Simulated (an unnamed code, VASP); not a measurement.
**Cross-check of MoSe2 between VASP and the unnamed code**

Wanted: the spread between two codes on one cell, functional and k mesh. The structure shown is the end of the unnamed-code relaxation below.

Program: the unnamed code. Level of theory: plane waves, with VASP 6.6.1 beside it; PBEsol. Results are calculated unless marked as measured.

**1. The starting structure**

The cell holds 12 atoms: 4 Mo and 8 Se. Cell: a = 6.535 Å, b = 6.535 Å, c = 18.130 Å, α = 90.0°, β = 90.0°, γ = 120.0°. Vacuum lies along c.

**2. The unnamed code: relaxation, PBEsol**

The unnamed code runs on its PAW soft_1 files.

This run makes the geometry at which the two programs are then compared.

Input file input.yaml:

```yaml
crystal:
  lattice:
    - [6.338, 0.0, 0.0]
    - [-3.169, 5.48886901, 0.0]
    - [0.0, 0.0, 18.130296]
  atoms:
    - { symbol: Mo, position: [0.33333333, 0.16666667, 0.5] }
    - { symbol: Mo, position: [0.33333333, 0.66666667, 0.5] }
    - { symbol: Mo, position: [0.83333333, 0.16666667, 0.5] }
    - { symbol: Mo, position: [0.83333333, 0.66666667, 0.5] }
    - { symbol: Se, position: [0.16666667, 0.33333333, 0.41367223] }
    - { symbol: Se, position: [0.16666667, 0.33333333, 0.58632777] }
    - { symbol: Se, position: [0.16666667, 0.83333333, 0.41367223] }
    - { symbol: Se, position: [0.16666667, 0.83333333, 0.58632777] }
    - { symbol: Se, position: [0.66666667, 0.33333333, 0.41367223] }
    - { symbol: Se, position: [0.66666667, 0.33333333, 0.58632777] }
    - { symbol: Se, position: [0.66666667, 0.83333333, 0.41367223] }
    - { symbol: Se, position: [0.66666667, 0.83333333, 0.58632777] }
kpoints:
  mp_grid: { grid: [5, 5, 2] }
scf:
  occupations: { method: fermi_dirac, width: 0.02 }
hamiltonian:
  xc: pbesol
  pseudopotentials: { kind: paw, paw: { folder: soft_1 }, xc_functional: pbe }
basis:
  ecutwfc: 600
output:
  forces: true
  stress: true
relax:
  f_tol: 0.005
  max_steps: 70
  cell: { stress_tol: 0.02, p_target: 0, fix: [c, alpha, beta, gamma] }
```

Command:

```
$ dft run input.yaml --threads 4 --pin off --max-ram 10240MiB --backend cpu --events-out ev --progress --plain --runs-dir out
```

Numbers of over 12 decimals in the logs are rounded to 6 here.

What it wrote:

```text
Warning: crystal.symmetry: narrowed to the stabiliser of the fixed cell quantities (relax.cell.fix) — unitary ops 48 → 16. The narrowing is safe, since a smaller group never makes results wrong: the run goes on under it, on as many k-points as the starting group would need, or more. Excluded: 32 operations that would move a fixed cell quantity at a test strain (relax.cell.fix fixes c, alpha, beta, gamma). The cell can leave their symmetry as it relaxes.
Engine: dft, aarch64-unknown-linux-gnu
Pseudopotentials: kind: paw
Pseudopotential: Mo, paw, valence charge 14, recommended cutoff 420 eV (normal), soft_1/Mo.paw
Pseudopotential: Se, paw, valence charge 16, recommended cutoff 420 eV (normal), soft_1/Se.paw
Functional definition: PBEsol
  exchange = pbesol_x
  correlation = pbesol_c
Crystal: 12 atoms, lattice volume = 630.725 Å³
Basis set: ecut = 600 eV, 21073 PW (Γ), exchange–correlation on 108×108×300 points (8 copies of the dense FFT grid, shifted against one another)
Bands: 111, of which v1, the nominal top of the filled ones, is band 92 counted from 1 (91 counted from 0)
Symmetry: 16 space group operations
k-points: 18 of 50 (time reversal used)
Non-local potential: Mo, projectors of the file, l = 0: 3, l = 1: 2, l = 2: 2, l = 3: 1
Non-local potential: Se, projectors of the file, l = 0: 2, l = 1: 2, l = 2: 3, l = 3: 1
PAW form: soft (Blöchl's): semilocal exchange-correlation on the pseudo side does not see the compensation charge
PAW frozen core: Mo, regenerated for the run's functional, and the local potential with it (the file was generated under x = pbe(κ = 0.804, μ = 0.219515), c = pbe(β = 0.066725))
PAW frozen core: Se, regenerated for the run's functional, and the local potential with it (the file was generated under x = pbe(κ = 0.804, μ = 0.219515), c = pbe(β = 0.066725))
PAW one-centre angular grid: Mo, 590 points (default); XC on 64 Gauss nodes
PAW one-centre angular grid: Se, 590 points (default); XC on 64 Gauss nodes
Initial density: superposition of atomic densities (neutral atoms: chi_scale 0, normalization atom)
Initial wavefunctions: pseudopotential atomic-orbital guess
Functional: x = pbesol(κ = 0.804, μ = 0.123457), c = pbesol(β = 0.046)
SCF iter   1: F=—  HF=-62993.882294 eV  |F-HF|=—  |Δ(HF+E_count)|=         —  Δρ=3.88e-2  dr2=1.15e1  ethr=3.10e-3  ⟨swp⟩=8.0  Hψ=8467  notcnv=0  defer=15
preconditioner: auto → Resta (q_TF=auto, 2.222 Å⁻¹)  ε∞=2.7  [insulator: Δε(μ)=2.033 eV  Ē_g=9.596 eV  σ=0.020 eV  W_gap=1.00  n_scr=108 (ndim 8)  ℏωp=12.5 eV  f_vac=0.631  D(μ)=0.00/eV (n_scr^D=0)  ε∞_Penn≈2.7  vacuum switching on, ρ_ref=6.7e-3 e/Å³]
SCF iter   2: F=—  HF=-62991.310083 eV  |F-HF|=—  |Δ(HF+E_count)|=    2.57e0  Δρ=1.66e-2  dr2=5.25e0  ethr=3.10e-3  ⟨swp⟩=3.7  Hψ=3416  notcnv=0  defer=230
SCF iter   3: F=—  HF=-62990.630782 eV  |F-HF|=—  |Δ(HF+E_count)|=   6.79e-1  Δρ=1.11e-2  dr2=8.01e-1  ethr=2.85e-3  ⟨swp⟩=2.4  Hψ=2500  notcnv=0  defer=230
SCF iter   4: F=—  HF=-62990.466248 eV  |F-HF|=—  |Δ(HF+E_count)|=   1.65e-1  Δρ=4.00e-3  dr2=9.23e-2  ethr=4.36e-4  ⟨swp⟩=2.6  Hψ=2912  notcnv=0  defer=234
SCF iter   5: F=—  HF=-62990.445187 eV  |F-HF|=—  |Δ(HF+E_count)|=   2.11e-2  Δρ=1.05e-3  dr2=7.27e-3  ethr=5.02e-5  ⟨swp⟩=2.9  Hψ=2567  notcnv=0  defer=234
SCF iter   6: F=—  HF=-62990.444602 eV  |F-HF|=—  |Δ(HF+E_count)|=   5.85e-4  Δρ=2.29e-4  dr2=4.93e-4  ethr=3.95e-6  ⟨swp⟩=2.9  Hψ=4006  notcnv=0  defer=234
SCF iter   7: F=—  HF=-62990.444803 eV  |F-HF|=—  |Δ(HF+E_count)|=   2.01e-4  Δρ=7.21e-5  dr2=7.25e-5  ethr=2.68e-7  ⟨swp⟩=2.6  Hψ=2444  notcnv=0  defer=234
SCF iter   8: F=—  HF=-62990.444683 eV  |F-HF|=—  |Δ(HF+E_count)|=   1.20e-4  Δρ=1.53e-5  dr2=2.15e-6  ethr=3.94e-8  ⟨swp⟩=2.1  Hψ=2516  notcnv=0  defer=234
SCF iter   9: F=—  HF=-62990.444683 eV  |F-HF|=—  |Δ(HF+E_count)|=   6.50e-7  Δρ=3.15e-6  dr2=1.32e-7  ethr=1.17e-9  ⟨swp⟩=2.2  Hψ=2404  notcnv=0  defer=234
SCF iter  10: F=-62990.444683 eV  HF=-62990.444683 eV  |F-HF|=7.57e-10  |Δ(HF+E_count)|=   7.01e-9  Δρ=5.05e-7  dr2=1.69e-9  ethr=5.43e-11  ⟨swp⟩=5.0  Hψ=6387  notcnv=0
SCF 1 converged in 10 iterations: F = -62990.444683 eV  dr2 = 1.69e-9
  greatest PAW one-centre occupation: 1.000 electrons in one spin orbital (limit 2), on the Se atom at site 11 (counted from 0), in its partial waves of l = 2
relax step   1: F+E_penalty+E_count = -62990.44468335 eV  Δ(F+E_penalty+E_count) = +0.000e0 eV  max|allowed force component| = 2.795e0 eV/Å  Δτ_max = 0.0000 Å  P = +7.200 GPa  Ω = 630.725 Å³  fix = [c, alpha, beta, gamma]  reactions: c +8.891 GPa; gamma -0.000 GPa/rad  (10 SCF iters, dr2 threshold 1.00e-7 eV, accepted)
[...]
relax step   4: F+E_penalty+E_count = -62992.18550326 eV  Δ(F+E_penalty+E_count) = -2.799e-2 eV  max|allowed force component| = 2.488e-2 eV/Å  Δτ_max = 0.0099 Å  P = +0.218 GPa  Ω = 666.178 Å³  energy of the carried Pulay correction = -2.007e-4 eV  fix = [c, alpha, beta, gamma]  reactions: c +0.080 GPa; gamma -0.000 GPa/rad  (7 SCF iters, dr2 threshold 1.20e-6 eV, accepted)
[...]
relax step   5: F+E_penalty+E_count = -62992.18906067 eV  Δ(F+E_penalty+E_count) = -3.557e-3 eV  max|allowed force component| = 5.085e-3 eV/Å  Δτ_max = 0.0021 Å  P = -0.012 GPa  Ω = 670.540 Å³  energy of the carried Pulay correction = -2.246e-4 eV  fix = [c, alpha, beta, gamma]  reactions: c -0.016 GPa; gamma -0.000 GPa/rad  (6 SCF iters, dr2 threshold 2.06e-7 eV, accepted)
[...]
relax step   6: F+E_penalty+E_count = -62992.18906819 eV  Δ(F+E_penalty+E_count) = -7.521e-6 eV  max|allowed force component| = 4.389e-4 eV/Å  Δτ_max = 0.0003 Å  P = +0.001 GPa  Ω = 670.468 Å³  energy of the carried Pulay correction = -2.242e-4 eV  fix = [c, alpha, beta, gamma]  reactions: c +0.001 GPa; gamma +0.000 GPa/rad  (5 SCF iters, dr2 threshold 1.62e-9 eV, accepted)
[...]
relax step   7: F+E_penalty+E_count = -62992.18928903 eV  Δ(F+E_penalty+E_count) = -2.208e-4 eV  max|allowed force component| = 4.317e-4 eV/Å  Δτ_max = 0.0000 Å  P = +0.001 GPa  Ω = 670.468 Å³  fix = [c, alpha, beta, gamma]  reactions: c +0.001 GPa; gamma +0.000 GPa/rad  stress off target by 3.39e-4 GPa on what of the cell is left free  SCF on the basis re-selected at this cell (its energy is not comparable with the rows above)  (6 SCF iters)
basis re-selected at this cell: Δ(F+E_penalty+E_count) = -2.208e-4 eV, ΔP = -0.000 GPa vs the last step (what re-selecting the basis moved, of the pressure what is left beyond the Pulay correction that the steps carried, after the strain that the cell walked since its last selection, with what the two solves' SCF thresholds leave and, on support functions, any second-order correction that the steps lacked; it is no m [...]
SCF converged after 6 iterations
Free energy (F): -62992.189289 eV
Harris-Foulkes:  -62992.189289 eV  (|F-HF|=4.26e-9)
Internal energy: -62992.189289 eV  (E = F + TS)
E sigma→0 (E₀):  -62992.189289 eV
Fermi energy:    1.547687 eV
--- Per-component energies (eV) ---
  E_band       = -5330.984136
  E_kinetic    = 2580.857468
  E_local      = -152641.285181  (includes V_loc(G=0)·N_el)
  E_nonlocal   = -2218.599511
  E_hartree    = 75354.827523
  E_xc         = -1380.145653
  E_vxc        = -1602.974983  (∫ρ·V_xc dr)
  E_paw        = -29308.599143  (= ΣΔE_a)
  E_vpaw       = -2158.637700  (= ΣTr[D̂ρ^β])
  E_aug_tail   = 0.000029  (compensation charges beyond the density's cutoff)
  E_ewald      = 44611.850364
  E_core_change = 8.904814  (= ΣΔE_core)
  E_smearing   = -0.000000  (= −TS)
  E_closure    = -0.000000  (closes the sum)
  Σ components = -62992.189289   (vs F -62992.189289, Δ=0.00e0)
--- Forces (eV/Å), atoms counted from 1 ---
  atom   1  Mo     0.00000004    -0.00000002    -0.00000000
  atom   2  Mo     0.00000004    -0.00000002    -0.00000000
  atom   3  Mo     0.00000004    -0.00000002    -0.00000000
  atom   4  Mo     0.00000004    -0.00000002     0.00000000
  atom   5  Se    -0.00000002     0.00000001    -0.00043171
  atom   6  Se    -0.00000002     0.00000001     0.00043171
  atom   7  Se    -0.00000002     0.00000001    -0.00043171
  atom   8  Se    -0.00000002     0.00000001     0.00043171
  atom   9  Se    -0.00000002     0.00000001    -0.00043171
  atom  10  Se    -0.00000002     0.00000001     0.00043171
  atom  11  Se    -0.00000002     0.00000001    -0.00043171
  atom  12  Se    -0.00000002     0.00000001     0.00043171
  max |Σ_I F_I| component: 1.37e-8 eV/Å
--- Stress (GPa, compression-positive) ---
        0.000339      -0.000000       0.000000
       -0.000000       0.000339       0.000000
       -0.000000      -0.000000       0.001369
  P = ⅓ Tr σ = 0.0007 GPa (0.007 kbar)
--- Relaxed structure (6 steps of the walk, 6 accepted, 1 SCFs on fresh bases) ---
  F+E_penalty+E_count = -62992.18928903 eV   max|allowed force component| = 4.317e-4 eV/Å   (the final SCF, on the basis selected at the relaxed cell)
  cell:  # Å, volume = 670.4685 Å³
    - [6.534636, 5.405564946858402e-18, 0]
    - [-3.267318, 5.659161, 0]
    - [0, 0, 18.130296]
  atoms:
    - { symbol: Mo, position: [0.333333, 0.166667, 0.500000] }
    - { symbol: Mo, position: [0.333333, 0.666667, 0.500000] }
    - { symbol: Mo, position: [0.833333, 0.166667, 0.500000] }
    - { symbol: Mo, position: [0.833333, 0.666667, 0.500000] }
    - { symbol: Se, position: [0.166667, 0.333333, 0.408276] }
    - { symbol: Se, position: [0.166667, 0.333333, 0.591724] }
    - { symbol: Se, position: [0.166667, 0.833333, 0.408276] }
    - { symbol: Se, position: [0.166667, 0.833333, 0.591724] }
    - { symbol: Se, position: [0.666667, 0.333333, 0.408276] }
    - { symbol: Se, position: [0.666667, 0.333333, 0.591724] }
    - { symbol: Se, position: [0.666667, 0.833333, 0.408276] }
    - { symbol: Se, position: [0.666667, 0.833333, 0.591724] }
```

Together with a second run for the bands and any earlier pass of the relaxation (not shown), it took 7.5 min on 4 threads of Arm Neoverse V1, shared host.

[end of part 1 of 2]

[Lines on the potential files, build, host, timing and source positions are cut from VASP's logs without a mark.]

[Logs are printed without paths, hosts, clocks, repeated set-up lines and the standing remarks that a program may print on its own settings, such as how far it seeks lower states.]

[Hosts, paths, dates, database ids (printed as entryN), source tags and the programs' standing remarks are cut or masked in the printed files.]

[VASP runs that did not converge can be left out without a line of their own.]
